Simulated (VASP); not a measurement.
Level of theory: PBE GGA, VASP's PBE PAW potentials (set 64) (plane waves; VASP).

The input files of a VASP run:

File KPOINTS:
```
Regular mesh
0
Gamma
6 6 6
```

**POSCAR**
```
Mg2Sn
1
    0.0000000000     3.3287770000     3.3287770000
    3.3287770000     0.0000000000     3.3287770000
    3.3287770000     3.3287770000     0.0000000000
Mg Sn
2 1
Direct
  0.2500000000   0.2500000000   0.2500000000
  0.7500000000   0.7500000000   0.7500000000
  0.0000000000   0.0000000000   0.0000000000
```

**INCAR**
```
ALGO  =  Normal
EDIFF  =  1E-8
ENCUT  =  300
GGA  =  PE
IBRION  =  8
ISIF  =  2
ISMEAR  =  0
LASPH  =  .True.
LCHARG  =  .False.
LEPSILON  =  .False.
LMAXMIX  =  4
LREAL  =  .False.
LWAVE  =  .False.
NELM  =  100
NSW  =  1
PREC  =  Accurate
SIGMA  =  0.272
SYSTEM  =  Mg2Sn
```

POTCAR, in this order: Mg Sn_d (PBE.64 set). Program: vasp_std.

Question: What will the output report for the number of irreducible k-points (NKPTS), largest plane-wave count, number of space-group operations, FFT grid (NGX, NGY, NGZ)?

Answer: 
```json
{
  "number of irreducible k-points (NKPTS)": "16",
  "largest_plane_wave_count": "893",
  "number_of_space_group_operations": "48",
  "FFT grid (NGX, NGY, NGZ)": "28 × 28 × 28"
}
```

The structure comes from a computed database's Mg2Sn entry; how it stands against other phases isn't given here. The cell was scaled and is compressed (the run gives a pressure of about 3 GPa); it was not relaxed at this level. The run is one of a series of settings (EDIFF = 1E-8, IBRION = 8, LEPSILON = .FALSE., NSW = 1 against the base run), some of them coarse on purpose.
